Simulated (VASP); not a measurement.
# TiCl2 (Fm-3m) in VASP: a series of runs, part 2 of 2

VASP 6.6.1. The steps go on from the part before.

### 4 Single point, r2SCAN, collinear spin

This run uses another cell than the first one, of 24.23 Å³/atom.

File POSCAR:

```
TiCl2
1.0
    0.0000000000      3.3123665794      3.3123665794
    3.3123665794      0.0000000000      3.3123665794
    3.3123665794      3.3123665794      0.0000000000
Ti Cl
1 2
Direct
    0.0000000000      0.0000000000      0.0000000000
    0.2500000000      0.2500000000      0.2500000000
    0.7500000000      0.7500000000      0.7500000000
```

File INCAR.step1:

```
PREC     = Accurate       # precision mode
ENCUT    = 520            # plane-wave cutoff, eV
ISMEAR   = 0              # smearing method
SIGMA    = 0.02           # smearing width, eV
LREAL    = F              # projectors in reciprocal space
LASPH    = T              # aspherical terms in the spheres
NELM     = 150            # most SCF steps
ISPIN    = 2              # spin polarisation
MAGMOM   = 1 0 0          # initial moments
LMAXMIX  = 4              # l up to which the mixer works
NBANDS   = 24             # bands
GGA      = PE             # functional
ALGO     = Normal         # electronic algorithm
EDIFF    = 1E-4           # SCF threshold, eV
LWAVE    = T              # write WAVECAR
LCHARG   = F              # write CHGCAR
```

File INCAR.step2:

```
PREC     = Accurate       # precision mode
ENCUT    = 520            # plane-wave cutoff, eV
EDIFF    = 1E-6           # SCF threshold, eV
ISMEAR   = 0              # smearing method
SIGMA    = 0.02           # smearing width, eV
LREAL    = F              # projectors in reciprocal space
LASPH    = T              # aspherical terms in the spheres
NELM     = 150            # most SCF steps
ALGO     = Normal         # electronic algorithm
ISIF     = 2              # what is computed and relaxed
LWAVE    = F              # write WAVECAR
LCHARG   = F              # write CHGCAR
ISPIN    = 2              # spin polarisation
MAGMOM   = 1 0 0          # initial moments
LORBIT   = 11             # projections on sites
LMAXMIX  = 4              # l up to which the mixer works
METAGGA  = R2SCAN         # meta-GGA
LMIXTAU  = T            
NBANDS   = 24             # bands
ISTART   = 1
```

File KPOINTS:

```
regular mesh
0
Gamma
  8 8 8
```

Potentials or basis: VASP PAW PBE potentials, release 64 (Ti_sv, Cl).

Started as:

```bash
$ cat potpaw_PBE.64/Ti_sv/POTCAR potpaw_PBE.64/Cl/POTCAR > POTCAR
$ cp INCAR.step1 INCAR
$ mpirun -np 1 vasp_std > vasp.out
$ cp INCAR.step2 INCAR
$ mpirun -np 1 vasp_std > vasp.out
```

OUTCAR:

```text
PREC = Accurate
   ENCUT = 520
   EDIFF = 1E-6
   ISMEAR = 0
   LREAL = F
   LASPH = T
   NELM = 150
   ISIF = 2
   ISPIN = 2
   LORBIT = 11
   METAGGA = R2SCAN
   ISTART = 1

 ion  position               nearest neighbor table
   1  0.000  0.000  0.000-
   2  0.250  0.250  0.250-
   3  0.750  0.750  0.750-

  LATTYP: Found a face centered cubic cell.
 ALAT       =     6.6247331588

  Lattice vectors:

 A1 = (   0.0000000000,   3.3123665794,   3.3123665794)
 A2 = (   3.3123665794,   0.0000000000,   3.3123665794)
[... 1513 lines left out ...]
 VOLUME and BASIS-vectors are now :
 -----------------------------------------------------------------------------
  energy-cutoff  :      520.00
  volume of cell :       72.69
      direct lattice vectors                 reciprocal lattice vectors
     0.000000000  3.312366579  3.312366579    -0.150949476  0.150949476  0.150949476
     3.312366579  0.000000000  3.312366579     0.150949476 -0.150949476  0.150949476
     3.312366579  3.312366579  0.000000000     0.150949476  0.150949476 -0.150949476

 POSITION                                       TOTAL-FORCE (eV/Angst)
 -----------------------------------------------------------------------------------
      0.00000      0.00000      0.00000        -0.000000      0.000000     -0.000000
      1.65618      1.65618      1.65618        -0.000000     -0.000000      0.000000
      4.96855      4.96855      4.96855         0.000000      0.000000      0.000000
 -----------------------------------------------------------------------------------
    total drift:                               -0.000000      0.000000      0.000000

  FREE ENERGIE OF THE ION-ELECTRON SYSTEM (eV)
  ---------------------------------------------------
  free  energy   TOTEN  =       -29.6181760467 eV

  energy  without entropy=      -29.6181760467  energy(sigma->0) =      -29.61817605

 total charge

# of ion       s       p       d       tot
------------------------------------------
    1        2.064   5.992   1.904   9.961
    2        1.603   3.562   0.000   5.165
    3        1.603   3.562   0.000   5.165
--------------------------------------------------
tot          5.270  13.116   1.904  20.291

 magnetization (x)

# of ion       s       p       d       tot
------------------------------------------
    1        0.016   0.008   1.685   1.710
    2       -0.000  -0.028   0.000  -0.028
    3       -0.000  -0.028   0.000  -0.028
--------------------------------------------------
tot          0.015  -0.047   1.685   1.654
```

OUTCAR.step1:

```text
PREC = Accurate
   ENCUT = 520
   ISMEAR = 0
   LREAL = F
[... 1542 lines left out ...]
      0.00000      0.00000      0.00000         0.000000     -0.000000      0.000000
      1.65618      1.65618      1.65618         0.000000     -0.000000      0.000000
      4.96855      4.96855      4.96855        -0.000000      0.000000     -0.000000
 -----------------------------------------------------------------------------------
    total drift:                               -0.000000      0.000000      0.000000

  FREE ENERGIE OF THE ION-ELECTRON SYSTEM (eV)
  ---------------------------------------------------
  free  energy   TOTEN  =       -14.7837015188 eV

  energy  without entropy=      -14.7837015188  energy(sigma->0) =      -14.78370152
```

Run time: 5.4 min. Hardware: 1 thread of Intel Xeon 6975P-C (Granite Rapids), shared host; peak memory 0.29 GiB.

Results:

| Item | Value |
| --- | --- |
| Free energy | -29.6182 eV |
| Pressure | -6.7 GPa |
| Band gap on the k mesh | 1.79 eV (least direct gap 1.82 eV) |
| Net moment | 2.00 μB per cell |
| Site moments | Ti +1.71; Cl -0.03 μB |
| Valence electrons inside the program's atomic spheres | Ti 9.96; Cl 5.17 |

Caveat: the cell stands under tension; the PAW data sets were made with another functional, which shifts forces and pressure a little.

### 5 Overview

```tsv
cell	gap on the mesh (eV)	pressure (GPa)	moment (μB)
a = 4.491 Å, angles 60.0°, 3 atoms	1.84	-2.1	2.00
a = 4.576 Å, angles 60.0°, 3 atoms	1.81	-4.5	2.00
a = 4.684 Å, angles 60.0°, 3 atoms	1.79	-6.7	2.00
```

Alike in all rows: task single point; level r2SCAN; potentials or basis VASP PAW PBE potentials, release 64 (Ti_sv, Cl); spin collinear; k mesh 8 × 8 × 8; cutoff (eV) 520; smearing gaussian 0.02 eV.

Caveats: the PAW data sets were made with another functional, which shifts forces and pressure a little; the cell stands under tension (at least some runs).

Absolute energies hang on the potentials; compare differences alone.
